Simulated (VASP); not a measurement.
# ZrSeS in VASP: single point with HSE06

Aim: the single point of ZrSeS with HSE06.

All numbers are computed with VASP 6.6.1; they aren't measurements. Logs are shortened: lines on timing, memory, paths and dates and some standing lists are left out, and cuts for length are marked.

### 1 The cell of the first run

The cell holds a slab with vacuum, 3 atoms: a = 3.665 Å, b = 3.665 Å, c = 29.200 Å, α = 90.00°, β = 90.00°, γ = 120.00°.

### 2 Single point, HSE06

POSCAR

```
ZrSeS
1.0
    3.6648476938      0.0000000000      0.0000000000
   -1.8324238469      3.1738512039      0.0000000000
    0.0000000000      0.0000000000     29.2000000000
Zr S Se
1 1 1
Direct
    0.0000000000      0.0000000000      0.5040780287
    0.3333333333      0.6666666667      0.5512874343
    0.6666666667      0.3333333333      0.4487125657
```

INCAR.step1

```
SYSTEM = ZrSeS
  PREC = Accurate
  ENCUT = 520
  EDIFF = 1E-5
  ISMEAR = 0
  SIGMA = 0.01
  LREAL = .FALSE.
  LASPH = .TRUE.
  NELM = 80
  ALGO = Normal
  ISIF = 2
  LWAVE = .TRUE.
  LCHARG = .FALSE.
  LDIPOL = .TRUE.
  IDIPOL = 3
  DIPOL = 0.5 0.5 0.501
  GGA = PE
  NBANDS = 19
  LUSENCCL = .FALSE.
```

INCAR.step2

```
SYSTEM = ZrSeS
  PREC = Accurate
  ENCUT = 520
  EDIFF = 1E-6
  ISMEAR = 0
  SIGMA = 0.01
  LREAL = .FALSE.
  LASPH = .TRUE.
  NELM = 80
  ALGO = Normal
  ISIF = 2
  LWAVE = .FALSE.
  LCHARG = .FALSE.
  LDIPOL = .TRUE.
  IDIPOL = 3
  DIPOL = 0.5 0.5 0.501
  GGA = PE
  LHFCALC = .TRUE.
  HFSCREEN = 0.2079
  PRECFOCK = Normal
  ISTART = 1
  NBANDS = 19
  LUSENCCL = .FALSE.
```

KPOINTS

```
Automatic mesh
0
G
  6 6 1
  0 0 0
```

Potentials or basis: VASP PAW PBE potentials, release 64 (Zr_sv, S, Se).

Command:

```bash
cat potpaw_PBE.64/Zr_sv/POTCAR potpaw_PBE.64/S/POTCAR potpaw_PBE.64/Se/POTCAR > POTCAR
cp INCAR.step1 INCAR
mpirun -np 1 vasp_std > vasp.out
cp INCAR.step2 INCAR
mpirun -np 1 vasp_std > vasp.out
```

OUTCAR:

```text
SYSTEM = ZrSeS
   PREC = Accurate
   ENCUT = 520
   EDIFF = 1E-6
   ISMEAR = 0
   LREAL = .FALSE.
   LASPH = .TRUE.
   NELM = 80
   ISIF = 2
   GGA = PE
   LHFCALC = .TRUE.
   HFSCREEN = 0.2079
   PRECFOCK = Normal
   ISTART = 1

 ion  position               nearest neighbor table
   1  0.000  0.000  0.504-   2 2.53   2 2.53   2 2.53   3 2.66   3 2.66   3 2.66
   2  0.333  0.667  0.551-   1 2.53   1 2.53   1 2.53
   3  0.667  0.333  0.449-   1 2.66   1 2.66   1 2.66

  LATTYP: Found a hexagonal cell.
 ALAT       =     3.6648476938
 C/A-ratio  =     7.9675889531

  Lattice vectors:

 A1 = (   3.6648476938,   0.0000000000,   0.0000000000)
 A2 = (  -1.8324238469,   3.1738512039,   0.0000000000)
 A3 = (   0.0000000000,   0.0000000000,  29.2000000000)

Analysis of symmetry for initial positions (statically):
=====================================================================
 Subroutine PRICEL returns:
 Original cell was already a primitive cell.

 Routine SETGRP: Setting up the symmetry group for a
 hexagonal supercell.

 Subroutine GETGRP returns: Found  6 space group operations
 (whereof  6 operations were pure point group operations)
 out of a pool of 24 trial point group operations.

The static configuration has the point symmetry C_3v.

Analysis of symmetry for dynamics (positions and initial velocities):
=====================================================================
 Subroutine PRICEL returns:
 Original cell was already a primitive cell.

 Routine SETGRP: Setting up the symmetry group for a
 hexagonal supercell.

 Subroutine GETGRP returns: Found  6 space group operations
 (whereof  6 operations were pure point group operations)
 out of a pool of 24 trial point group operations.

The dynamic configuration has the point symmetry C_3v.

 Subroutine INISYM returns: Found  6 space group operations
 (whereof  6 operations are pure point group operations),
 and found     1 'primitive' translations

----------------------------------------------------------------------------------------

                                     Primitive cell

  volume of cell :     339.6451

  direct lattice vectors                    reciprocal lattice vectors
     3.664847694  0.000000000  0.000000000     0.272862635  0.157537316 -0.000000000
    -1.832423847  3.173851204  0.000000000     0.000000000  0.315074632  0.000000000
     0.000000000  0.000000000 29.200000000     0.000000000 -0.000000000  0.034246575

  length of vectors
     3.664847694  3.664847694 29.200000000     0.315074632  0.315074632  0.034246575

[... 80 lines left out ...]
   EFERMI_NEDOS =   21; number of points for ismear=-14 and -15
   IALGO  =     38    algorithm
   IMIX   =      1    mixing-type and parameters
     AMIX     =   0.40;   BMIX     =  1.00
     AMIX_MAG =   1.60;   BMIX_MAG =  1.00
  volume/ion in A,a.u.               =     113.22       764.01
  Fermi-wavevector in a.u.,A,eV,Ry     =   0.676815  1.278995  6.232541  0.458079
  Thomas-Fermi vector in A             =   1.754240
   LORBIT       =      0    0 simple, 1 ext, 2 COOP (PROOUT), +10 PAW based schemes
   GGA     = PE    functional components
   LHFCALC =     T    Hartree Fock is set to
   PRECFOCK=normal    Normal, Fast or Accurate (Low or Medium for compatibility)
   ENCUT4O =  -1.0   cutoff for four orbital integrals eV
   NKREDX  =     1    reduce k-point grid by
   NKREDY  =     1    reduce k-point grid by
   NKREDZ  =     1    reduce k-point grid by
   AEXX    =    0.2500 exact exchange contribution
   HFSCREEN=    0.2079 screening length (either q_TF or 0.3 A-1)
   HFSCREENC=   0.2079 screening length for correlation (either q_TF or 0.3 A-1)
   ENCUTFOCK=  -1.0 apply spherical cutoff to Coloumb kernel
   IVDW    =     0    specifies the selected vdW correction
   LEPSILON=     F    determine dielectric tensor
   LRPA    =     F    only Hartree local field effects (RPA)
 non-spin polarized calculation
 Gauss-broadening in eV      SIGMA  =   0.01
  energy-cutoff  :      520.00
  volume of cell :      339.65
 maximum number of plane-waves:      9177
 NGX is ok and might be reduce to    28
  NGX = 24; NGY = 24; NGZ =168

 number of electron      24.0000001 magnetization

 dipolmoment           0.000000      0.000000     -0.004120 electrons x Angstroem

 Free energy of the ion-electron system (eV)
  ---------------------------------------------------
  ext. energy  EPLUGINS =         0.00000000
  ---------------------------------------------------
  free energy    TOTEN  =       -24.35703729 eV

  energy without entropy =      -24.35703729  energy(sigma->0) =      -24.35703729

 E-fermi :  -3.9224     XC(G=0):  -1.9249

 val. band max:       -4.0571051763   @ k =   0.0000   0.0000   0.0000
 cond. band min:      -2.7392161167   @ k =   0.5000   0.0000   0.0000
 fundamental gap:      1.3178890596
 Fermi energy:        -3.9224308081

 k-point     1 :       0.0000    0.0000    0.0000
  band No.  band energies     occupation
      1     -56.7416      2.00000
      2     -33.4443      2.00000
      3     -33.2619      2.00000
      4     -33.2619      2.00000
      5     -18.4961      2.00000
      6     -17.2211      2.00000
[... 131 lines left out ...]
      6     -16.8912      2.00000
[... 11 lines left out ...]
     18       4.7742      0.00000
     19       5.1861      0.00000

------------------------ aborting loop because EDIFF is reached ----------------------------------------

 vacuum level on the upper side and lower side of the slab       (xc-potential included)        -0.030         0.033

  FORCE on cell =-STRESS in cart. coord.  units (eV):
  Direction    XX          YY          ZZ          XY          YZ          ZX
  --------------------------------------------------------------------------------------
  -------------------------------------------------------------------------------------
  Total        1.9536078      1.9536078      0.9490730     -0.0000000      0.0000000      0.0000000
  in kB        9.2155790      9.2155790      4.4769771     -0.0000000      0.0000000      0.0000000
  external PRESSURE =       7.6360450 kB  Pullay stress =       0.0000000 kB

 VOLUME and BASIS-vectors are now :
 -----------------------------------------------------------------------------
  energy-cutoff  :      520.00
  volume of cell :      339.65
      direct lattice vectors                 reciprocal lattice vectors
     3.664847694  0.000000000  0.000000000     0.272862635  0.157537316 -0.000000000
    -1.832423847  3.173851204  0.000000000     0.000000000  0.315074632  0.000000000
     0.000000000  0.000000000 29.200000000     0.000000000 -0.000000000  0.034246575

 POSITION                                       TOTAL-FORCE (eV/Angst)
 -----------------------------------------------------------------------------------
      0.00000      0.00000     14.71908         0.000000     -0.000000     -0.114609
     -0.00000      2.11590     16.09759        -0.000000      0.000000      0.393359
      1.83242      1.05795     13.10241         0.000000     -0.000000     -0.278750
 -----------------------------------------------------------------------------------
    total drift:                               -0.000000      0.000000     -0.000130

  FREE ENERGIE OF THE ION-ELECTRON SYSTEM (eV)
  ---------------------------------------------------
  free  energy   TOTEN  =       -24.3570372888 eV

  energy  without entropy=      -24.3570372888  energy(sigma->0) =      -24.35703729

 vacuum level on the upper side and lower side of the slab         2.158         2.223
```

OUTCAR.step1:

```text
SYSTEM = ZrSeS
   PREC = Accurate
   ENCUT = 520
   EDIFF = 1E-5
   ISMEAR = 0
   LREAL = .FALSE.
   LASPH = .TRUE.
   NELM = 80
   ISIF = 2
[... 365 lines left out ...]
     -0.00000      2.11590     16.09759         0.000000     -0.000000      0.542216
      1.83242      1.05795     13.10241         0.000000      0.000000     -0.596021
 -----------------------------------------------------------------------------------
    total drift:                               -0.000000     -0.000000     -0.000014

  FREE ENERGIE OF THE ION-ELECTRON SYSTEM (eV)
  ---------------------------------------------------
  free  energy   TOTEN  =       -20.4440313448 eV

  energy  without entropy=      -20.4440313448  energy(sigma->0) =      -20.44403134

 vacuum level on the upper side and lower side of the slab         2.152         2.208
```

Run time: 2.9 min. Hardware: 1 × NVIDIA H100 80GB with 1 thread of AMD EPYC 7R13 (Zen 3), shared host; peak memory 1.5 GiB.

Results:

```
Free energy            : -24.3570 eV
Largest force          : 0.393 eV/Å
Band gap on the k mesh : 1.32 eV (least direct gap 2.03 eV)
```

Forces on the atoms (eV/Å):
```
Zr   0.000  0.000 -0.115
S    0.000  0.000  0.393
Se   0.000  0.000 -0.279
```

Caveat: the PAW data sets were made with another functional, which shifts forces and pressure a little.
